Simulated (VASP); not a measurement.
# AlSiCN: band offset of AlN and SiC

AlSiCN, interface, 32 atoms in the cell. PBE, superlattice band alignment; PAW potentials Al, C, N, Si (PBE set).

Materials: AlN, SiC; Interface: (110); Units of each material: 4.

## Input

INCAR.step1:
```
PREC = Accurate ; ENCUT = 600
EDIFF = 1E-7 ; ISMEAR = 0
SIGMA = 0.05 ; ALGO = Normal
LREAL = False ; LASPH = True
NELM = 100 ; LWAVE = False
LCHARG = False ; IBRION = 2
NSW = 30 ; ISIF = 3
EDIFFG = -0.005 ; KPAR = 4
```

INCAR.step2:
```
PREC = Accurate ; ENCUT = 500
EDIFF = 1E-6 ; ISMEAR = 0
SIGMA = 0.05 ; ALGO = Normal
LREAL = False ; LASPH = True
NELM = 100 ; LWAVE = False
LCHARG = False ; LVHAR = True
KPAR = 4
```

INCAR.step3, as INCAR.step2 but for:
```
- ENCUT = 500
- LVHAR = True
+ ENCUT = 600
+ IBRION = 2
+ NSW = 30
+ ISIF = 3
+ LATTICE_CONSTRAINTS = .FALSE. .FALSE. .TRUE.
+ EDIFFG = -0.01
```

INCAR.step5:
```
PREC = Accurate ; ENCUT = 500
EDIFF = 1E-5 ; ISMEAR = 0
SIGMA = 0.05 ; ALGO = Normal
LREAL = False ; LASPH = True
NELM = 100 ; LWAVE = False
LCHARG = False ; LVHAR = True
LHFCALC = True ; AEXX = 0.25
HFSCREEN = 0.2 ; GGA = PE
PRECFOCK = Fast ; KPAR = 4
```

INCAR.step7:
```
PREC = Accurate ; ENCUT = 500
EDIFF = 1E-6 ; ISMEAR = 0
SIGMA = 0.05 ; ALGO = Normal
LREAL = False ; LASPH = True
NELM = 100 ; LWAVE = False
LCHARG = False ; LVHAR = True
KPAR = 4 ; NCORE = 2
IBRION = 2 ; NSW = 50
ISIF = 2 ; EDIFFG = -0.04
POTIM = 0.3
```

KPOINTS.step1:
```
k-points
0
Gamma
  9 9 9
```

KPOINTS.step2:
```
k-points
0
Gamma
  6 6 6
```

KPOINTS.step5:
```
k-points
0
Gamma
  4 6 6
```

KPOINTS.step7:
```
k-points
0
Gamma
  6 6 1
```

POSCAR.step1:
```
AlN
1.0
    0.0000000000      2.1839935600      2.1839935600
    2.1839935600      0.0000000000      2.1839935600
    2.1839935600      2.1839935600      0.0000000000
Al N
1 1
Direct
    0.0000000000      0.0000000000      0.0000000000
    0.7500000000      0.7500000000      0.7500000000
```

POSCAR.step2:
```
AlN
1.0
    4.4003374718      0.0000000000      0.0000000000
    0.0000000000      3.1115084658      0.0000000000
    0.0000000000      0.0000000000      3.1115084658
Al N
2 2
Direct
    0.0000000000      0.0000000000      0.0000000000
    0.5000000000      0.5000000000      0.5000000000
    0.2500000000      0.5000000000      0.0000000000
    0.7500000000      0.0000000000      0.5000000000
```

POSCAR.step3:
```
SiC
1.0
    4.4003374718      0.0000000000      0.0000000000
    0.0000000000      3.1115084658      0.0000000000
    0.0000000000      0.0000000000      3.0225584618
Si C
2 2
Direct
    0.0000000000      0.0000000000      0.0000000000
    0.5000000000      0.5000000000      0.5000000000
    0.2500000000      0.5000000000      0.0000000000
    0.7500000000      0.0000000000      0.5000000000
```

POSCAR.step4:
```
SiC
1.0
    4.4003374718      0.0000000000      0.0000000000
    0.0000000000      3.1115084658      0.0000000000
    0.0000000000      0.0000000000      3.0927957388
Si C
2 2
Direct
    0.0002882150      0.0000000000      0.0000000000
    0.5002882150      0.5000000000      0.5000000000
    0.2497117850      0.5000000000      0.0000000000
    0.7497117850      0.0000000000      0.5000000000
```

POSCAR.step7:
```
AlSiCN
1.0
    4.4003374718      0.0000000000      0.0000000000
    0.0000000000      3.1115084658      0.0000000000
    0.0000000000      0.0000000000     24.8172168184
Al N Si C
8 8 8 8
Direct
    0.0000000000      0.0000000000      0.0000000000
    0.5000000000      0.5000000000      0.0626885050
    0.0000000000      0.0000000000      0.1253770110
    0.5000000000      0.5000000000      0.1880655160
    0.0000000000      0.0000000000      0.2507540220
    0.5000000000      0.5000000000      0.3134425270
    0.0000000000      0.0000000000      0.3761310330
    0.5000000000      0.5000000000      0.4388195380
    0.2500000000      0.5000000000      0.0000000000
    0.7500000000      0.0000000000      0.0626885050
    0.2500000000      0.5000000000      0.1253770110
    0.7500000000      0.0000000000      0.1880655160
    0.2500000000      0.5000000000      0.2507540220
    0.7500000000      0.0000000000      0.3134425270
    0.2500000000      0.5000000000      0.3761310330
    0.7500000000      0.0000000000      0.4388195380
    0.0002882150      0.0000000000      0.5015080440
    0.5002882150      0.5000000000      0.5638195380
    0.0002882150      0.0000000000      0.6261310330
    0.5002882150      0.5000000000      0.6884425270
    0.0002882150      0.0000000000      0.7507540220
    0.5002882150      0.5000000000      0.8130655160
    0.0002882150      0.0000000000      0.8753770110
    0.5002882150      0.5000000000      0.9376885050
    0.2497117850      0.5000000000      0.5015080440
    0.7497117850      0.0000000000      0.5638195380
    0.2497117850      0.5000000000      0.6261310330
    0.7497117850      0.0000000000      0.6884425270
    0.2497117850      0.5000000000      0.7507540220
    0.7497117850      0.0000000000      0.8130655160
    0.2497117850      0.5000000000      0.8753770110
    0.7497117850      0.0000000000      0.9376885050
```

Commands (each step's output is kept before the next begins):
```
cat potpaw_PBE.64/Al/POTCAR potpaw_PBE.64/N/POTCAR > POTCAR
cp INCAR.step1 INCAR
cp KPOINTS.step1 KPOINTS
cp POSCAR.step1 POSCAR
mpirun -np 8 vasp_std > vasp.out
rm WAVECAR CHG
cp INCAR.step2 INCAR
cp KPOINTS.step2 KPOINTS
cp POSCAR.step2 POSCAR
mpirun -np 8 vasp_std > vasp.out
cat potpaw_PBE.64/Si/POTCAR potpaw_PBE.64/C/POTCAR > POTCAR
rm WAVECAR CHG
cp INCAR.step3 INCAR
cp POSCAR.step3 POSCAR
mpirun -np 8 vasp_std > vasp.out
rm WAVECAR CHG
cp INCAR.step2 INCAR
cp POSCAR.step4 POSCAR
mpirun -np 8 vasp_std > vasp.out
cat potpaw_PBE.64/Al/POTCAR potpaw_PBE.64/N/POTCAR > POTCAR
rm WAVECAR CHG
cp INCAR.step5 INCAR
cp KPOINTS.step5 KPOINTS
cp POSCAR.step2 POSCAR
mpirun -np 8 vasp_std > vasp.out
cat potpaw_PBE.64/Si/POTCAR potpaw_PBE.64/C/POTCAR > POTCAR
rm WAVECAR CHG
cp POSCAR.step4 POSCAR
mpirun -np 8 vasp_std > vasp.out
cat potpaw_PBE.64/Al/POTCAR potpaw_PBE.64/N/POTCAR potpaw_PBE.64/Si/POTCAR potpaw_PBE.64/C/POTCAR > POTCAR
rm WAVECAR CHG
cp INCAR.step7 INCAR
cp KPOINTS.step7 KPOINTS
cp POSCAR.step7 POSCAR
mpirun -np 8 vasp_std > vasp.out
```

## Result

- Valence offset, second less first (eV): 1.68
- Conduction offset, second less first (eV): -0.30
- Valence offset by core potentials (eV): 1.74
- Valence offset with HSE06 edges (eV): 1.98
- Conduction offset with HSE06 edges (eV): -0.35
- Type: I
- Second's layer height over the first's: 0.994

AlN and SiC:

| Quantity | AlN | SiC |
|---|---|---|
| Gap (eV) | 3.30 | 1.33 |
| Gap under HSE06 (eV) | 4.55 | 2.22 |

Limits: the second material is strained onto the first one's lattice, and spin-orbit coupling is left out.

VASP 6.6.1 took 915 s on 8 cores (Intel Xeon Platinum 8375C @ 2.90GHz (Ice Lake)), a shared host.
